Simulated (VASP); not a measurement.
# YP (Pm-3m) in VASP: notebook

Runs on YP. Level: PBE. Tasks: single point.

Program: VASP 6.6.1. These are calculated values, not measurements. Logs are shortened: lines on timing, memory, paths and dates and some standing lists are left out, and cuts for length are marked.

## Step 1: The cell of the first run

Symmetry: Pm-3m, No. 221, cubic system. The conventional cell has a = 3.405 Å, b = 3.405 Å, c = 3.405 Å, α = 90.00°, β = 90.00°, γ = 90.00°. Y (site symmetry m-3m) has 8 P at 2.95 Å and 6 Y at 3.40 Å within 3.9 Å. P (site symmetry m-3m) has 8 Y at 2.95 Å and 6 P at 3.40 Å within 3.9 Å.

## Step 2: Single point, PBE

The input, INCAR:

```
SYSTEM = YP
PREC     = Accurate       ! precision mode
ENCUT    = 500            ! plane-wave cutoff, eV
EDIFF    = 1E-6           ! SCF threshold, eV
ISMEAR   = 0              ! smearing method
SIGMA    = 0.05           ! smearing width, eV
LREAL    = .False.        ! projectors in reciprocal space
LASPH    = .True.         ! aspherical terms in the spheres
NELM     = 120            ! most SCF steps
ALGO     = Normal         ! electronic algorithm
ISIF     = 2              ! what is computed and relaxed
LWAVE    = .False.        ! write WAVECAR
LCHARG   = .True.         ! write CHGCAR
GGA      = PE             ! functional
LELF     = .True.         ! ELF
LVHAR    = .True.       
NBANDS   = 15             ! bands
GGA_COMPAT= .False.
```

The input, KPOINTS:

```
Automatic mesh
0
Gamma
  10 10 10
  0 0 0
```

The input, POSCAR:

```
YP
1.0
    3.4048192895      0.0000000000      0.0000000000
    0.0000000000      3.4048192895      0.0000000000
    0.0000000000      0.0000000000      3.4048192895
Y P
1 1
Direct
    0.0000000000      0.0000000000      0.0000000000
    0.5000000000      0.5000000000      0.5000000000
```

Potentials or basis: VASP PAW PBE potentials, release 64 (Y_sv, P).

The run is started by

```
> cat potpaw_PBE.64/Y_sv/POTCAR potpaw_PBE.64/P/POTCAR > POTCAR
> mpirun -np 1 vasp_std > vasp.out
```

OUTCAR:

```text
SYSTEM = YP
   PREC = Accurate
   ENCUT = 500
   EDIFF = 1E-6
   ISMEAR = 0
   LREAL = .False.
   LASPH = .True.
   NELM = 120
   ISIF = 2
   GGA = PE

 ion  position               nearest neighbor table
   1  0.000  0.000  0.000-   2 2.95   2 2.95   2 2.95   2 2.95   2 2.95   2 2.95   2 2.95   2 2.95

   2  0.500  0.500  0.500-   1 2.95   1 2.95   1 2.95   1 2.95   1 2.95   1 2.95   1 2.95   1 2.95

  LATTYP: Found a simple cubic cell.
 ALAT       =     3.4048192895

  Lattice vectors:

 A1 = (   3.4048192895,   0.0000000000,   0.0000000000)
 A2 = (   0.0000000000,   3.4048192895,   0.0000000000)
 A3 = (   0.0000000000,   0.0000000000,   3.4048192895)

Analysis of symmetry for initial positions (statically):
=====================================================================
 Subroutine PRICEL returns:
 Original cell was already a primitive cell.

 Routine SETGRP: Setting up the symmetry group for a
 simple cubic supercell.

 Subroutine GETGRP returns: Found 48 space group operations
 (whereof 48 operations were pure point group operations)
 out of a pool of 48 trial point group operations.

The static configuration has the point symmetry O_h .

Analysis of symmetry for dynamics (positions and initial velocities):
=====================================================================
 Subroutine PRICEL returns:
 Original cell was already a primitive cell.

 Routine SETGRP: Setting up the symmetry group for a
 simple cubic supercell.

 Subroutine GETGRP returns: Found 48 space group operations
 (whereof 48 operations were pure point group operations)
 out of a pool of 48 trial point group operations.

The dynamic configuration has the point symmetry O_h .

 Subroutine INISYM returns: Found 48 space group operations
 (whereof 48 operations are pure point group operations),
 and found     1 'primitive' translations

----------------------------------------------------------------------------------------

                                     Primitive cell

  volume of cell :      39.4714

  direct lattice vectors                    reciprocal lattice vectors
     3.404819289  0.000000000  0.000000000     0.293701344  0.000000000  0.000000000
     0.000000000  3.404819289  0.000000000     0.000000000  0.293701344  0.000000000
     0.000000000  0.000000000  3.404819289     0.000000000  0.000000000  0.293701344

  length of vectors
     3.404819289  3.404819289  3.404819289     0.293701344  0.293701344  0.293701344

  position of ions in fractional coordinates (direct lattice)
     0.000000000  0.000000000  0.000000000
     0.500000000  0.500000000  0.500000000

  ion indices of the primitive-cell ions
   primitive index   ion index
[... 82 lines left out ...]
   POTIM  = 0.5000    time-step for ionic-motion
   TEBEG  =    0.0;   TEEND  =   0.0 temperature during run
   PSTRESS=    0.0 pullay stress
   NELECT =      16.0000    total number of electrons
   NUPDOWN=      -1.0000    fix difference up-down
   EMIN   =  10.00;   EMAX   =-10.00  energy-range for DOS
   EFERMI =   0.00;   METHOD = LEGACY
   ISMEAR =     0;   SIGMA  =   0.05  broadening in eV -4-tet -1-fermi 0-gaus
   EFERMI_NEDOS =   21; number of points for ismear=-14 and -15
   IALGO  =     38    algorithm
   IMIX   =      4    mixing-type and parameters
     AMIX     =   0.40;   BMIX     =  1.00
     AMIX_MAG =   1.60;   BMIX_MAG =  1.00
  volume/ion in A,a.u.               =      19.74       133.18
  Fermi-wavevector in a.u.,A,eV,Ry     =   1.211586  2.289565 19.972531  1.467940
  Thomas-Fermi vector in A             =   2.347096
   LORBIT       =      0    0 simple, 1 ext, 2 COOP (PROOUT), +10 PAW based schemes
   GGA     = PE    functional components
   LHFCALC =     F    Hartree Fock is set to
   AEXX    =    0.0000 exact exchange contribution
   IVDW    =     0    specifies the selected vdW correction
   LEPSILON=     F    determine dielectric tensor
   LRPA    =     F    only Hartree local field effects (RPA)
 non-spin polarized calculation
 Gauss-broadening in eV      SIGMA  =   0.05
  energy-cutoff  :      500.00
  volume of cell :       39.47
 maximum number of plane-waves:      1024
 NGX is ok and might be reduce to    28
   NGX = 13   NGY = 13   NGZ = 13

 number of electron      16.0000001 magnetization

 Free energy of the ion-electron system (eV)
  ---------------------------------------------------
  ext. energy  EPLUGINS =         0.00000000
  ---------------------------------------------------
  free energy    TOTEN  =       -13.96143274 eV

  energy without entropy =      -13.95956104  energy(sigma->0) =      -13.96049689

 E-fermi :   6.2261     XC(G=0): -10.8295

 val. band max:        6.1884905094   @ k =   0.5000   0.3000   0.0000
 cond. band min:       6.2396929330   @ k =   0.4000   0.4000   0.0000
 fundamental gap:      0.0512024236
 Fermi energy:         6.2261322212

 k-point     1 :       0.0000    0.0000    0.0000
  band No.  band energies     occupation
      1     -36.3837      2.00000
      2     -16.1847      2.00000
      3     -16.1847      2.00000
      4     -16.1847      2.00000
      5      -5.2453      2.00000
      6       5.2591      2.00000
      7       5.2591      2.00000
      8       6.5022      0.00000
      9       6.5022      0.00000
     10       6.5022      0.00000
     11      10.4668      0.00000
     12      10.4668      0.00000
     13      10.4668      0.00000
     14      11.0671      0.00000
[... 401 lines left out ...]
      2     -16.5515      2.00000
      3     -16.2009      2.00000
      4     -16.1913      2.00000
      5      -4.0659      2.00000
      6       2.3528      2.00000
      7       4.7560      2.00000
      8       5.3909      2.00000
      9       6.6656      0.00000
     10       9.1686      0.00000
     11       9.8093      0.00000
     12      11.5534      0.00000
     13      11.7803      0.00000
     14      13.6092      0.00000
     15      14.0304      0.00000

 [... further k-points ...]
[... 5 lines left out ...]
  --------------------------------------------------------------------------------------
  -------------------------------------------------------------------------------------
  Total        1.3857066      1.3857066      1.3857066      0.0000000      0.0000000     -0.0000000
  in kB       56.2470405     56.2470405     56.2470405      0.0000000      0.0000000     -0.0000000
  external PRESSURE =      56.2470405 kB  Pullay stress =       0.0000000 kB

 VOLUME and BASIS-vectors are now :
 -----------------------------------------------------------------------------
  energy-cutoff  :      500.00
  volume of cell :       39.47
      direct lattice vectors                 reciprocal lattice vectors
     3.404819289  0.000000000  0.000000000     0.293701344  0.000000000  0.000000000
     0.000000000  3.404819289  0.000000000     0.000000000  0.293701344  0.000000000
     0.000000000  0.000000000  3.404819289     0.000000000  0.000000000  0.293701344

 POSITION                                       TOTAL-FORCE (eV/Angst)
 -----------------------------------------------------------------------------------
      0.00000      0.00000      0.00000         0.000000      0.000000      0.000000
      1.70241      1.70241      1.70241         0.000000      0.000000      0.000000
 -----------------------------------------------------------------------------------
    total drift:                               -0.000000      0.000000      0.000000

  FREE ENERGIE OF THE ION-ELECTRON SYSTEM (eV)
  ---------------------------------------------------
  free  energy   TOTEN  =       -13.9614327421 eV

  energy  without entropy=      -13.9595610388  energy(sigma->0) =      -13.96049689
```

OSZICAR:

```text
N       E                     dE             d eps       ncg     rms          rms(c)
DAV:   1     0.445576018227E+02    0.44558E+02   -0.76308E+03  1688   0.993E+02
DAV:   2    -0.129421669084E+02   -0.57500E+02   -0.53417E+02  2247   0.197E+02
DAV:   3    -0.152676015555E+02   -0.23254E+01   -0.23067E+01  2383   0.293E+01
DAV:   4    -0.153090006484E+02   -0.41399E-01   -0.41389E-01  2081   0.406E+00
DAV:   5    -0.153098855233E+02   -0.88487E-03   -0.88486E-03  2249   0.494E-01    0.263E+01
DAV:   6    -0.139947820940E+02    0.13151E+01   -0.14461E+00  1870   0.803E+00    0.209E+01
DAV:   7    -0.139715154375E+02    0.23267E-01   -0.31370E-01  2491   0.356E+00    0.984E+00
DAV:   8    -0.139751108889E+02   -0.35955E-02   -0.11309E-01  1827   0.208E+00    0.691E-01
DAV:   9    -0.139676373886E+02    0.74735E-02   -0.48122E-02  1794   0.141E+00    0.544E-01
DAV:  10    -0.139615490480E+02    0.60883E-02   -0.57317E-03  1743   0.603E-01    0.312E-01
DAV:  11    -0.139614434176E+02    0.10563E-03   -0.15175E-03  2170   0.286E-01    0.263E-01
DAV:  12    -0.139614344930E+02    0.89246E-05   -0.98649E-05  1849   0.796E-02    0.431E-02
DAV:  13    -0.139614330295E+02    0.14635E-05   -0.37358E-06  2278   0.148E-02    0.192E-02
DAV:  14    -0.139614327421E+02    0.28740E-06   -0.19797E-06  1876   0.917E-03
   1 F= -.13961433E+02 E0= -.13960497E+02  d E =-.187170E-02
```

stdout:

```text
POSCAR found type information on POSCAR Y P
 POSCAR found :  2 types and       2 ions
 scaLAPACK will be used
 LDA part: xc-table for (Slater+PW92), standard interpolation
 POSCAR, INCAR and KPOINTS ok, starting setup
 FFT: planning ... GRIDC
 FFT: planning ... GRID_SOFT
 FFT: planning ... GRID
 WAVECAR not read
 entering main loop
```

Wall time 15 s (1 thread of Intel Xeon 6975P-C (Granite Rapids), shared host); peak memory 0.19 GiB.

Results:

```
Free energy            : -13.9614 eV
Pressure               : 5.6 GPa
Band gap on the k mesh : zero (bands 8 and 9 overlap by 0.54 eV)
```

Levels at points of the mesh, in eV from the Fermi level:
```tsv
k point	band 6	band 7	band 8	band 9	band 10	band 11
(0.00, 0.00, 0.00)	-0.97	-0.97	0.28	0.28	0.28	4.24
(0.50, 0.00, 0.00)	-5.52	-0.99	-0.99	0.26	4.86	5.21
(0.50, 0.50, 0.00)	-3.09	-3.09	-0.65	1.28	2.08	2.08
(0.50, 0.50, 0.50)	-4.53	-4.53	-4.53	4.43	4.43	4.43
```

Caveat: the cell stands under pressure.

## Step 3: Single point, PBE (19.80 Å³/atom)

This run uses another cell than the first one, of 19.80 Å³/atom.

The input, INCAR:

```
PREC = Accurate
ENCUT = 500
EDIFF = 1E-6
ISMEAR = 0
SIGMA = 0.05
LREAL = False
LASPH = True
NELM = 120
ALGO = Normal
ISIF = 2
LWAVE = False
LCHARG = False
GGA = PE
NBANDS = 15
GGA_COMPAT = False
```

The input, KPOINTS:

```
Automatic mesh
0
Gamma
  10 10 10
```

The input, POSCAR:

```
YP
1.0
    3.4084152411      0.0000000000      0.0000000000
    0.0000000000      3.4084152411      0.0000000000
    0.0000000000      0.0000000000      3.4084152411
Y P
1 1
Direct
    0.0000000000      0.0000000000      0.0000000000
    0.5000000000      0.5000000000      0.5000000000
```

Potentials or basis: VASP PAW PBE potentials, release 64 (Y_sv, P).

The run is started by

```
> cat potpaw_PBE.64/Y_sv/POTCAR potpaw_PBE.64/P/POTCAR > POTCAR
> mpirun -np 1 vasp_std > vasp.out
```

Run time: 14 s. Hardware: 1 thread of Intel Xeon 6975P-C (Granite Rapids), shared host; peak memory 0.19 GiB.

It converged, with:

```
Free energy            : -13.9658 eV
Pressure               : 5.3 GPa
Band gap on the k mesh : zero (bands 8 and 9 overlap by 0.53 eV)
```

Levels at points of the mesh, in eV from the Fermi level:
```
           k point  band 5  band 6  band 7  band 8  band 9  band 10  band 11  band 12
(0.00, 0.00, 0.00)  -11.46   -0.96   -0.96    0.27    0.27     0.27     4.23     4.23
(0.50, 0.00, 0.00)   -9.63   -5.51   -0.99   -0.99    0.27     4.85     5.22     5.46
(0.50, 0.50, 0.00)   -9.61   -3.08   -3.08   -0.65    1.28     2.08     2.08     3.23
(0.50, 0.50, 0.50)   -8.05   -4.51   -4.51   -4.51    4.41     4.41     4.41     6.45
```

Caveat: the cell stands under pressure.

## Step 4: Single point, PBE (20.11 Å³/atom)

This run uses another cell than the first one, of 20.11 Å³/atom.

The input, INCAR:

```
PREC     = Accurate       # precision mode
ENCUT    = 500            # plane-wave cutoff, eV
EDIFF    = 1E-6           # SCF threshold, eV
ISMEAR   = 0              # smearing method
SIGMA    = 0.05           # smearing width, eV
LREAL    = F              # projectors in reciprocal space
LASPH    = T              # aspherical terms in the spheres
NELM     = 120            # most SCF steps
ALGO     = Normal         # electronic algorithm
ISIF     = 2              # what is computed and relaxed
LWAVE    = F              # write WAVECAR
LCHARG   = F              # write CHGCAR
GGA      = PE             # functional
NBANDS   = 15             # bands
GGA_COMPAT= F
```

KPOINTS is that of step 3.

The input, POSCAR:

```
YP
1.0
    3.4263545991      0.0000000000      0.0000000000
    0.0000000000      3.4263545991      0.0000000000
    0.0000000000      0.0000000000      3.4263545991
Y P
1 1
Direct
    0.0000000000      0.0000000000      0.0000000000
    0.5000000000      0.5000000000      0.5000000000
```

The run is started by

```
> cat potpaw_PBE.64/Y_sv/POTCAR potpaw_PBE.64/P/POTCAR > POTCAR
> mpirun -np 1 vasp_std > vasp.out
```

Wall time 15 s (1 thread of Intel Xeon 6975P-C (Granite Rapids), shared host); peak memory 0.19 GiB.

The run converged. Its results:

```
Free energy            : -13.9835 eV
Pressure               : 3.7 GPa
Band gap on the k mesh : zero (bands 8 and 9 overlap by 0.49 eV)
```

Levels at points of the mesh, in eV from the Fermi level:
```
           k point  band 6  band 7  band 8  band 9  band 10  band 11
(0.00, 0.00, 0.00)   -0.91   -0.91    0.26    0.26     0.26     4.17
(0.50, 0.00, 0.00)   -5.44   -0.97   -0.97    0.28     4.77     5.24
(0.50, 0.50, 0.00)   -3.06   -3.06   -0.64    1.25     2.07     2.07
(0.50, 0.50, 0.50)   -4.43   -4.43   -4.43    4.35     4.35     4.35
```

Caveat: the cell stands under pressure; semilocal functionals underestimate gaps, and a narrow one can read as zero.

## Step 5: The runs side by side

| cell | gap on the mesh (eV) | pressure (GPa) |
| --- | --- | --- |
| a = 3.405 Å, 2 atoms | none | 5.6 |
| a = 3.408 Å, 2 atoms | none | 5.3 |
| a = 3.426 Å, 2 atoms | none | 3.7 |

Alike in all rows: task single point; level PBE; potentials or basis VASP PAW PBE potentials, release 64 (Y_sv, P); no spin polarisation; k mesh 10 × 10 × 10; cutoff (eV) 500; smearing gaussian 0.05 eV.

Caveats: the cell stands under pressure; semilocal functionals underestimate gaps, and a narrow one can read as zero (at least some runs).

Absolute energies hang on the potentials; compare differences alone.

The gap in the log of VASP goes by the Fermi energy; the results here count the filled bands.